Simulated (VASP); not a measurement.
Here is the system:

```yaml
crystal:
  lattice:
    - [1.62974, -2.82280, 0.00000]
    - [1.62974, 2.82280, 0.00000]
    - [0.00000, 0.00000, 5.26123]
  atoms:
    - { symbol: Zn, position: [0.66667, 0.33333, 0.50129] }
    - { symbol: Zn, position: [0.33333, 0.66667, 0.00129] }
    - { symbol: O, position: [0.66667, 0.33333, 0.88071] }
    - { symbol: O, position: [0.33333, 0.66667, 0.38071] }
```

The numbers are results of optB86b-vdW, VASP's PBE PAW potentials (set 64) (plane waves; VASP), not measurements. Settings: 520 eV cut-off, 9×9×5 Γ-centred mesh, tetrahedra with Blöchl corrections, potentials Zn O.

The cores are frozen, which limits the accuracy of field gradients.

Task: Give the principal components of the electric field gradient (V/Å²) and the asymmetry η at each nucleus.

Result: 
```json
[
 {"atom": "Zn1", "Vxx": "-2.5", "Vyy": "-2.5", "Vzz": "5.1", "η": "0.00"},
 {"atom": "Zn2", "Vxx": "-2.5", "Vyy": "-2.5", "Vzz": "5.1", "η": "0.00"},
 {"atom": "O3", "Vxx": "0.7", "Vyy": "0.7", "Vzz": "-1.4", "η": "0.01"},
 {"atom": "O4", "Vxx": "0.7", "Vyy": "0.7", "Vzz": "-1.4", "η": "0.01"}
]
```

The compound is ZnO in the wurtzite structure. It was relaxed first. Each atom sits on a threefold axis, so η is exactly zero by symmetry; the 0.01 at O is numerical noise.
